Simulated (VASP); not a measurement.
These are LDA (Ceperley-Alder, Perdew-Zunger), VASP's LDA PAW potentials (set 64) (plane waves; VASP) values and carry that method's errors.

The input files of a VASP run:

**KPOINTS**
```
K-points
0
G
6 6 6
0 0 0
```

INCAR:
```
! general
SYSTEM =Hf2Si
PREC   =Accurate
ENCUT  =300   ! plane-wave cut-off (eV)
LREAL  =.False.   ! projection in real space or not
LASPH  =.True.   ! aspherical one-centre terms

! electronic loop
EDIFF  =1E-6   ! SCF stop (eV)
NELM   =100   ! most electronic steps
ALGO   =Normal
LMAXMIX=6

! smearing
ISMEAR =-1   ! Fermi-Dirac
SIGMA  =0.05   ! width (eV)

! ions
ISIF   =2

! output
LWAVE  =.False.
LCHARG =.False.
```

POSCAR:
```
Hf2Si
1
   -3.2638860000     3.2638860000     2.5737850000
    3.2638860000    -3.2638860000     2.5737850000
    3.2638860000     3.2638860000    -2.5737850000
Hf Si
4 2
Direct
  0.8435100000   0.6564900000   0.5000000000
  0.1564900000   0.3435100000   0.5000000000
  0.6564900000   0.1564900000   0.8129800000
  0.3435100000   0.8435100000   0.1870200000
  0.7500000000   0.7500000000   0.0000000000
  0.2500000000   0.2500000000   0.0000000000
```

POTCAR, in this order: Hf_pv Si (LDA.64 set). Program: vasp_std.

What will the output report for the number of irreducible k-points (NKPTS), largest plane-wave count, number of space-group operations, FFT grid (NGX, NGY, NGZ)?

```json
{
  "number of irreducible k-points (NKPTS)": "30",
  "largest_plane_wave_count": "1311",
  "number_of_space_group_operations": "16",
  "FFT grid (NGX, NGY, NGZ)": "30 × 30 × 30"
}
```

The structure comes from a computed database's Hf2Si entry (I4/mcm); how it stands against other phases isn't given here. The cell was not relaxed at this level.
